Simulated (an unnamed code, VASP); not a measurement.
# Mo2N: VASP beside the unnamed code

Aim: how closely do two programs agree when they are given the same cell, functional and k mesh? The cell is taken from a series of runs on this material, whose earlier steps may have relaxed, scaled, displaced or heated it; both programs get it as it stands.

Main program and level: unnamed code; plane waves, with VASP 6.6.1 beside it; PBE.

### Step 1. Set-up

The cell holds 3 atoms: 1 N and 2 Mo. Its edges and angles: a = 2.857 Å, b = 2.857 Å, c = 28.600 Å, α = 90.0°, β = 90.0°, γ = 120.0°. Vacuum lies along c.

As a file:

```xyz
3
Lattice="2.8572 0.0000 0.0000 -1.4286 2.4744 0.0000 0.0000 0.0000 28.6000" Properties=species:S:1:pos:R:3
N     0.0000    0.0000   10.0000
Mo    0.0000    1.6496   11.3284
Mo    1.4286    0.8248    8.6716
```

### Step 2. VASP: zone-centre phonons, PBE

Second derivatives magnify differences that forces hide, and they need a tight electronic threshold.

Lines of VASP's logs that name or quote its potential files are left out.

INCAR reads:

```
SYSTEM = Mo2N
PREC = Accurate
ENCUT = 600
EDIFF = 1E-08
NELM = 120
ISMEAR = 1
SIGMA = 0.2
LREAL = .FALSE.
ALGO = Normal
GGA = PE
NBANDS = 22
LASPH = .TRUE.
LORBIT = 11
LWAVE = .FALSE.
LCHARG = .FALSE.
ISIF = 2
IBRION = 8
GGA_COMPAT = .FALSE.
NELMDL = -8
KPAR = 2
```

POSCAR reads:

```
Mo2N
1.0
    2.8571683511      0.0000000000      0.0000000000
   -1.4285841755      2.4743803749      0.0000000000
    0.0000000000      0.0000000000     28.6000000000
N Mo
1 2
Direct
    0.0000000000      0.0000000000      0.3496503497
    0.3333333333      0.6666666667      0.3960984747
    0.6666666667      0.3333333333      0.3032022246
```

KPOINTS reads:

```
Automatic mesh
0
Gamma
18 18 1
0 0 0
```

PAW data sets: N and Mo_sv (PBE family, release 64).

Command:

```console
> mpirun -np 2 vasp_std
```

Numbers of over 12 decimals in the logs are rounded to 6 here.

What it wrote:

```text
[banner, memory and clock lines left out]
running    2 mpi-ranks, on    1 nodes
 distrk:  each k-point on    1 cores,    2 groups
 distr:  one band on    1 cores,    1 groups

 POSCAR found type information on POSCAR N Mo
 POSCAR found :  2 types and       3 ions
 LDA part: xc-table for (Slater+PW92), standard interpolation
 POSCAR, INCAR and KPOINTS ok, starting setup
 FFT: planning ... GRIDC
 FFT: planning ... GRID_SOFT
 FFT: planning ... GRID
 WAVECAR not read
 entering main loop
       N       E                     dE             d eps       ncg     rms          rms(c)
DAV:   1     0.311959164238E+03    0.31196E+03   -0.19633E+04  2164   0.133E+03
DAV:   2    -0.114673794649E+02   -0.32343E+03   -0.31265E+03  2012   0.358E+02
DAV:   3    -0.310471613731E+02   -0.19580E+02   -0.18548E+02  2084   0.779E+01
DAV:   4    -0.318311706382E+02   -0.78401E+00   -0.76299E+00  2074   0.138E+01
DAV:   5    -0.318590334108E+02   -0.27863E-01   -0.27824E-01  2062   0.212E+00
DAV:   6    -0.318599364904E+02   -0.90308E-03   -0.90293E-03  2140   0.316E-01
DAV:   7    -0.318599482327E+02   -0.11742E-04   -0.11742E-04  2102   0.351E-02
DAV:   8    -0.318599485198E+02   -0.28715E-06   -0.28697E-06  2118   0.541E-03    0.294E+01
DAV:   9    -0.285291900665E+02    0.33308E+01   -0.23131E+01  1914   0.327E+01    0.845E+00
DAV:  10    -0.281647071478E+02    0.36448E+00   -0.35174E+00  1894   0.117E+01    0.667E+00
DAV:  11    -0.280234951993E+02    0.14121E+00   -0.69000E-01  1844   0.623E+00    0.513E-01
DAV:  12    -0.280214120122E+02    0.20832E-02   -0.35687E-02  1866   0.152E+00    0.245E-01
DAV:  13    -0.280207655837E+02    0.64643E-03   -0.17810E-03  2162   0.338E-01    0.838E-02
DAV:  14    -0.280205251799E+02    0.24040E-03   -0.27442E-04  1952   0.108E-01    0.361E-02
[...]
DAV:  22    -0.280207049582E+02   -0.11808E-04   -0.43222E-07  1472   0.146E-03    0.384E-04
DAV:  23    -0.280207101437E+02   -0.51855E-05   -0.26447E-07  1508   0.138E-03    0.325E-04
DAV:  24    -0.280207119026E+02   -0.17589E-05   -0.62336E-08  1426   0.806E-04    0.645E-05
DAV:  25    -0.280207123429E+02   -0.44036E-06   -0.93286E-09  1192   0.296E-04    0.507E-05
DAV:  26    -0.280207124652E+02   -0.12226E-06   -0.22976E-09  1126   0.149E-04    0.282E-05
DAV:  27    -0.280207125003E+02   -0.35086E-07   -0.38100E-10  1072   0.879E-05    0.111E-05
DAV:  28    -0.280207125105E+02   -0.10245E-07    0.31896E-11  1006   0.531E-05    0.317E-06
DAV:  29    -0.280207125131E+02   -0.25166E-08    0.19663E-10   946   0.276E-05
   1 F= -.28020713E+02 E0= -.28019710E+02  d E =-.300882E-02
 Linear response reoptimize wavefunctions to high precision
DAV:   1    -0.280207125140E+02   -0.94860E-09    0.25923E-10   988   0.123E-05
DAV:   2    -0.280207125139E+02    0.10550E-09    0.27112E-10   874   0.511E-06
DAV:   3    -0.280207125139E+02   -0.72760E-11    0.26617E-10   856   0.255E-06
 Linear response DOF=           4
 Linear response progress:
  Degree of freedom:   1/  4
       N       E                     dE             d eps       ncg     rms          rms(c)
RMM:   1    -0.239428020607E+00   -0.23943E+00    0.52427E-02  8544   0.238E+00
RMM:   2    -0.225934353290E+00    0.13494E-01   -0.20519E-02  6321   0.604E-01    0.285E-01
RMM:   3    -0.227162066459E+00   -0.12277E-02   -0.34655E-03  6786   0.211E-01    0.151E-01
RMM:   4    -0.228756534177E+00   -0.15945E-02   -0.74131E-04  6588   0.134E-01    0.275E-02
RMM:   5    -0.228789086255E+00   -0.32552E-04   -0.64362E-05  7649   0.354E-02    0.644E-03
RMM:   6    -0.228739115831E+00    0.49970E-04   -0.59075E-06  7468   0.864E-03    0.223E-03
RMM:   7    -0.228734814297E+00    0.43015E-05   -0.59472E-07  7183   0.291E-03    0.677E-04
RMM:   8    -0.228739028784E+00   -0.42145E-05   -0.24646E-07  8007   0.113E-03    0.298E-04
RMM:   9    -0.228742853329E+00   -0.38245E-05   -0.30895E-08  7495   0.466E-04    0.746E-05
RMM:  10    -0.228741849339E+00    0.10040E-05    0.72642E-09  7895   0.161E-04    0.188E-05
RMM:  11    -0.228741824155E+00    0.25184E-07   -0.11548E-08  8046   0.562E-05    0.710E-06
RMM:  12    -0.228741794342E+00    0.29813E-07    0.47790E-09  7523   0.208E-05    0.323E-06
RMM:  13    -0.228741785105E+00    0.92374E-08    0.33930E-09  7227   0.936E-06    0.124E-06
 first order change of Fermi-energy  -0.94898E-03
 force on displaced ion       1 direction 1 :  -1.828   0.000   0.000
 Linear response progress:
  Degree of freedom:   2/  4
       N       E                     dE             d eps       ncg     rms          rms(c)
RMM:   1    -0.284222416675E+00   -0.28422E+00    0.10832E-01  3510   0.251E+00
RMM:   2    -0.268883488948E+00    0.15339E-01   -0.18625E-02  2445   0.637E-01    0.723E-01
RMM:   3    -0.269923229563E+00   -0.10397E-02   -0.35048E-03  2525   0.246E-01    0.426E-01
RMM:   4    -0.280019826144E+00   -0.10097E-01   -0.85445E-03  2927   0.392E-01    0.528E-01
RMM:   5    -0.271365437955E+00    0.86544E-02   -0.51675E-03  2741   0.318E-01    0.417E-02
RMM:   6    -0.271220192838E+00    0.14525E-03   -0.16845E-04  2508   0.608E-02    0.894E-03
RMM:   7    -0.271182428846E+00    0.37764E-04   -0.17835E-05  3007   0.176E-02    0.317E-03
RMM:   8    -0.271173540951E+00    0.88879E-05   -0.10202E-06  2836   0.452E-03    0.107E-03
RMM:   9    -0.271175010842E+00   -0.14699E-05    0.34121E-08  2814   0.149E-03    0.393E-04
RMM:  10    -0.271177231280E+00   -0.22204E-05   -0.12739E-07  3077   0.641E-04    0.154E-04
RMM:  11    -0.271177158403E+00    0.72877E-07    0.23921E-07  2878   0.208E-04    0.623E-05
RMM:  12    -0.271176789646E+00    0.36876E-06    0.56271E-08  2673   0.147E-04    0.508E-05
RMM:  13    -0.271176920197E+00   -0.13055E-06   -0.99136E-08  2609   0.106E-04    0.198E-05
RMM:  14    -0.271176885871E+00    0.34325E-07   -0.10698E-08  2958   0.949E-05    0.168E-05
RMM:  15    -0.271176895973E+00   -0.10102E-07    0.43856E-09  2831   0.497E-05    0.517E-06
RMM:  16    -0.271176898370E+00   -0.23969E-08   -0.68087E-09  2858   0.353E-05    0.258E-06
 first order change of Fermi-energy  -0.27049E-02
 force on displaced ion       1 direction 3 :   0.000   0.000 -18.180
 Linear response progress:
  Degree of freedom:   3/  4
       N       E                     dE             d eps       ncg     rms          rms(c)
RMM:   1    -0.739784467289E+00   -0.73978E+00    0.37493E+00  7602   0.207E+01
RMM:   2    -0.539021590030E+00    0.20076E+00   -0.30238E-01 10428   0.386E+00    0.208E-01
RMM:   3    -0.537394594732E+00    0.16270E-02   -0.10907E-02 14325   0.617E-01    0.118E-01
RMM:   4    -0.535799396979E+00    0.15952E-02   -0.18720E-03 15457   0.230E-01    0.404E-02
RMM:   5    -0.535623857471E+00    0.17554E-03   -0.33884E-04 16449   0.788E-02    0.143E-02
RMM:   6    -0.535675821433E+00   -0.51964E-04   -0.27635E-04 15130   0.360E-02    0.135E-02
RMM:   7    -0.535763227748E+00   -0.87406E-04   -0.38321E-04 14338   0.220E-02    0.328E-03
RMM:   8    -0.535877350940E+00   -0.11412E-03   -0.27611E-04 14149   0.147E-02    0.152E-03
RMM:   9    -0.535865392350E+00    0.11959E-04   -0.14093E-04 14745   0.707E-03    0.271E-04
RMM:  10    -0.535863279052E+00    0.21133E-05   -0.97726E-05 16365   0.384E-03    0.156E-04
RMM:  11    -0.535863420376E+00   -0.14132E-06   -0.63879E-05 16152   0.230E-03    0.132E-04
RMM:  12    -0.535864992305E+00   -0.15719E-05   -0.41750E-05 15407   0.157E-03    0.769E-05
RMM:  13    -0.535866696573E+00   -0.17043E-05   -0.25990E-05 15731   0.106E-03    0.463E-05
RMM:  14    -0.535868176716E+00   -0.14801E-05   -0.16349E-05 15370   0.720E-04    0.139E-05
RMM:  15    -0.535868100568E+00    0.76147E-07   -0.10415E-05 17137   0.450E-04    0.216E-05
RMM:  16    -0.535868425568E+00   -0.32500E-06   -0.67723E-06 15639   0.310E-04    0.167E-05
RMM:  17    -0.535868416967E+00    0.86015E-08   -0.45045E-06 17203   0.203E-04    0.268E-05
RMM:  18    -0.535868451136E+00   -0.34169E-07   -0.29938E-06 15904   0.140E-04    0.310E-05
RMM:  19    -0.535868381508E+00    0.69628E-07   -0.20268E-06 14000   0.999E-05    0.397E-05
RMM:  20    -0.535868321648E+00    0.59860E-07   -0.14196E-06 14359   0.715E-05    0.467E-05
RMM:  21    -0.535868302370E+00    0.19279E-07   -0.10038E-06 16016   0.489E-05    0.501E-05
RMM:  22    -0.535868277486E+00    0.24884E-07   -0.70904E-07 14907   0.351E-05    0.533E-05
RMM:  23    -0.535868319273E+00   -0.41787E-07   -0.48239E-07 12953   0.264E-05    0.518E-05
 first order change of Fermi-energy   0.18563E-03
 force on displaced ion       2 direction 1 :  -3.137   0.002   0.002
 Linear response progress:
  Degree of freedom:   4/  4
       N       E                     dE             d eps       ncg     rms          rms(c)
RMM:   1    -0.102181040397E+01   -0.10218E+01    0.36081E+00  1744   0.206E+01
RMM:   2    -0.813776187749E+00    0.20803E+00   -0.32984E-01  2386   0.385E+00    0.573E-01
RMM:   3    -0.814943650643E+00   -0.11675E-02   -0.78816E-03  3046   0.530E-01    0.369E-01
RMM:   4    -0.825302986986E+00   -0.10359E-01   -0.13338E-02  2914   0.476E-01    0.611E-01
RMM:   5    -0.814213744025E+00    0.11089E-01   -0.50017E-03  2600   0.342E-01    0.340E-02
RMM:   6    -0.814217716775E+00   -0.39727E-05   -0.45538E-04  3221   0.819E-02    0.929E-03
RMM:   7    -0.814227751552E+00   -0.10035E-04   -0.71716E-05  3225   0.277E-02    0.476E-03
RMM:   8    -0.814244531432E+00   -0.16780E-04   -0.27297E-05  3493   0.112E-02    0.259E-03
RMM:   9    -0.814250268941E+00   -0.57375E-05   -0.68769E-06  3254   0.607E-03    0.115E-03
RMM:  10    -0.814246216659E+00    0.40523E-05   -0.73065E-07  3248   0.310E-03    0.337E-04
RMM:  11    -0.814244235993E+00    0.19807E-05   -0.33168E-07  3296   0.157E-03    0.174E-04
RMM:  12    -0.814243968096E+00    0.26790E-06   -0.87460E-07  3281   0.102E-03    0.922E-05
RMM:  13    -0.814244029795E+00   -0.61698E-07   -0.79664E-07  3376   0.615E-04    0.551E-05
RMM:  14    -0.814244277386E+00   -0.24759E-06   -0.21237E-07  3054   0.455E-04    0.337E-05
RMM:  15    -0.814244242509E+00    0.34877E-07   -0.23299E-07  3353   0.304E-04    0.150E-05
RMM:  16    -0.814244241243E+00    0.12665E-08   -0.10431E-07  3254   0.225E-04    0.714E-06
RMM:  17    -0.814244240407E+00    0.83599E-09   -0.15441E-07  3340   0.137E-04    0.525E-06
RMM:  18    -0.814244278019E+00   -0.37613E-07   -0.48844E-08  3333   0.979E-05    0.508E-06
RMM:  19    -0.814244323228E+00   -0.45208E-07   -0.61383E-08  3176   0.800E-05    0.224E-06
RMM:  20    -0.814244337269E+00   -0.14041E-07   -0.31582E-08  3123   0.499E-05    0.233E-06
RMM:  21    -0.814244356743E+00   -0.19474E-07   -0.27349E-08  3067   0.352E-05    0.154E-06
RMM:  22    -0.814244372485E+00   -0.15743E-07   -0.15484E-08  2896   0.288E-05    0.488E-07
RMM:  23    -0.814244373049E+00   -0.56368E-09   -0.91897E-09  2795   0.184E-05    0.526E-07
 first order change of Fermi-energy  -0.20389E+00
 force on displaced ion       2 direction 3 :   0.000  -0.000 -10.948
 Linear response finished
```

From OUTCAR (step 2):

```text
ion  position               nearest neighbor table
   1  0.000  0.000  0.350-   2 2.12   2 2.12   2 2.12   3 2.12   3 2.12   3 2.12
   2  0.333  0.667  0.396-   1 2.12   1 2.12   1 2.12   3 3.13   3 3.13   3 3.13
   3  0.667  0.333  0.303-   1 2.12   1 2.12   1 2.12   2 3.13   2 3.13   2 3.13

  LATTYP: Found a hexagonal cell.
 ALAT       =     2.8571683511
 C/A-ratio  =    10.0099106827

 Subroutine GETGRP returns: Found 12 space group operations
 (whereof  6 operations were pure point group operations)

The static configuration has the point symmetry C_3v.
 The point group associated with its full space group is D_3d.

 Found     37 irreducible k-points:

   k-points           NKPTS =     37   k-points in BZ     NKDIM =     37   number of bands    NBANDS=     22

   dimension x,y,z NGX =    24 NGY =   24 NGZ =  240
   dimension x,y,z NGXF=    48 NGYF=   48 NGZF=  480

   ENCUT  =  600.0 eV  44.10 Ry    6.64 a.u.   5.71  5.71 57.12*2*pi/ulx,y,z

   NELECT =      33.0000    total number of electrons

 k-points in reciprocal lattice and weights: Automatic mesh
   0.00000000  0.00000000  0.00000000       0.003
   0.05555556 -0.00000000  0.00000000       0.019
   0.11111111 -0.00000000  0.00000000       0.019
   0.16666667  0.00000000  0.00000000       0.019
   0.22222222  0.00000000  0.00000000       0.019
   0.27777778  0.00000000  0.00000000       0.019
   0.33333333  0.00000000  0.00000000       0.019
   0.38888889  0.00000000  0.00000000       0.019
   0.44444444  0.00000000  0.00000000       0.019
[...]
0.33333333  0.27777778  0.00000000       0.037
   0.33333333  0.33333333  0.00000000       0.006

 average (electrostatic) potential at core
       1 -72.5916       2 -84.0064       3 -84.0064

  Total       -0.8545026     -0.8545026      0.0578467     -0.0000000      0.0000000     -0.0000000
  in kB       -6.7710441     -6.7710441      0.4583749     -0.0000000      0.0000000     -0.0000000
  external PRESSURE =      -4.3612378 kB  Pullay stress =       0.0000000 kB

  energy-cutoff  :      600.00
  volume of cell :      202.19
      direct lattice vectors                 reciprocal lattice vectors
     2.857168351  0.000000000  0.000000000     0.349996877  0.202070791  0.000000000
    -1.428584175  2.474380375  0.000000000     0.000000000  0.404141582  0.000000000
     0.000000000  0.000000000 28.600000000     0.000000000  0.000000000  0.034965035

 POSITION                                       TOTAL-FORCE (eV/Angst)
 -----------------------------------------------------------------------------------
      0.00000      0.00000     10.00000         0.000000      0.000000      0.000000
     -0.00000      1.64959     11.32842        -0.000000     -0.000000      0.045172
      1.42858      0.82479      8.67158        -0.000000     -0.000000     -0.045172
 -----------------------------------------------------------------------------------
    total drift:                               -0.000000     -0.000000      0.000008

 Eigenvectors and eigenvalues of the dynamical matrix
 ----------------------------------------------------

   1 f  =   18.453282 THz   115.945389 2PiTHz  615.535224 cm-1    76.316607 meV
             X         Y         Z           dx          dy          dz
      0.000000  0.000000 10.000000     0.000000    0.000000    0.965361
     -0.000000  1.649587 11.328416     0.000000    0.000000   -0.184496
      1.428584  0.824793  8.671584    -0.000000   -0.000000   -0.184496

   2 f  =    5.851938 THz    36.768813 2PiTHz  195.199653 cm-1    24.201662 meV
             X         Y         Z           dx          dy          dz
      0.000000  0.000000 10.000000     0.873851    0.410357   -0.000000
     -0.000000  1.649587 11.328416    -0.166893   -0.078372    0.000000
      1.428584  0.824793  8.671584    -0.166893   -0.078372   -0.000000

   3 f  =    5.851938 THz    36.768813 2PiTHz  195.199653 cm-1    24.201662 meV
             X         Y         Z           dx          dy          dz
      0.000000  0.000000 10.000000     0.410357   -0.873851    0.000000
     -0.000000  1.649587 11.328416    -0.078372    0.166893    0.000000
      1.428584  0.824793  8.671584    -0.078372    0.166893   -0.000000

   4 f  =    5.709193 THz    35.871915 2PiTHz  190.438165 cm-1    23.611313 meV
             X         Y         Z           dx          dy          dz
      0.000000  0.000000 10.000000     0.000000   -0.000000    0.000000
     -0.000000  1.649587 11.328416     0.000000   -0.000000   -0.707107
      1.428584  0.824793  8.671584    -0.000000    0.000000    0.707107

   5 f  =    3.695368 THz    23.218679 2PiTHz  123.264195 cm-1    15.282806 meV
             X         Y         Z           dx          dy          dz
      0.000000  0.000000 10.000000    -0.000000   -0.000000    0.000000
     -0.000000  1.649587 11.328416    -0.640047   -0.300567    0.000000
      1.428584  0.824793  8.671584     0.640047    0.300567    0.000000

   6 f  =    3.695368 THz    23.218679 2PiTHz  123.264195 cm-1    15.282806 meV
             X         Y         Z           dx          dy          dz
      0.000000  0.000000 10.000000    -0.000000   -0.000000    0.000000
     -0.000000  1.649587 11.328416     0.300567   -0.640047   -0.000000
      1.428584  0.824793  8.671584    -0.300567    0.640047   -0.000000

   7 f/i=    0.000163 THz     0.001023 2PiTHz    0.005432 cm-1     0.000673 meV
             X         Y         Z           dx          dy          dz
      0.000000  0.000000 10.000000     0.249123   -0.076999    0.000000
     -0.000000  1.649587 11.328416     0.652203   -0.201582    0.000000
      1.428584  0.824793  8.671584     0.652203   -0.201582    0.000000

   8 f/i=    0.000163 THz     0.001023 2PiTHz    0.005432 cm-1     0.000673 meV
             X         Y         Z           dx          dy          dz
      0.000000  0.000000 10.000000    -0.076999   -0.249123   -0.000000
     -0.000000  1.649587 11.328416    -0.201582   -0.652203   -0.000000
      1.428584  0.824793  8.671584    -0.201582   -0.652203   -0.000000

   9 f/i=    0.002637 THz     0.016569 2PiTHz    0.087960 cm-1     0.010906 meV
             X         Y         Z           dx          dy          dz
      0.000000  0.000000 10.000000     0.000000   -0.000000   -0.260916
     -0.000000  1.649587 11.328416     0.000000   -0.000000   -0.682614
      1.428584  0.824793  8.671584     0.000000   -0.000000   -0.682614

 ELASTIC MODULI CONTR FROM IONIC RELAXATION (kBar)
 Direction    XX          YY          ZZ          XY          YZ          ZX
 --------------------------------------------------------------------------------
 XX        -429.5729   -347.3336   -371.6661     -0.0000     47.4117      0.0000
 YY        -347.3336   -429.5729   -371.6661     -0.0000    -47.4117     -0.0000
 ZZ        -371.6661   -371.6661   -355.6045     -0.0000      0.0000     -0.0000
 XY          -0.0000     -0.0000     -0.0000    -41.1196     -0.0000     64.2249
 YZ          47.4117    -47.4117      0.0000     -0.0000    -54.6665     -0.0000
 ZX           0.0000     -0.0000     -0.0000     64.2249     -0.0000   -100.3130
 --------------------------------------------------------------------------------
```

This run has no spin polarisation, so a moment on Mo, if there is one, isn't seen. Its electron count is odd, so without a moment it is a metal by construction. Energies printed during the response cycles are not total energies of the cell.

(Part 1 of 2 ends here.)

[Lines on the potential files, build, host, timing and source positions are cut from VASP's logs without a mark.]

[Logs are printed without paths, hosts, clocks, repeated set-up lines and the standing remarks that a program may print on its own settings, such as how far it seeks lower states.]

[Hosts, paths, dates, database ids (printed as entryN), source tags and the programs' standing remarks are cut or masked in the printed files.]

[VASP runs that did not converge can be left out without a line of their own.]
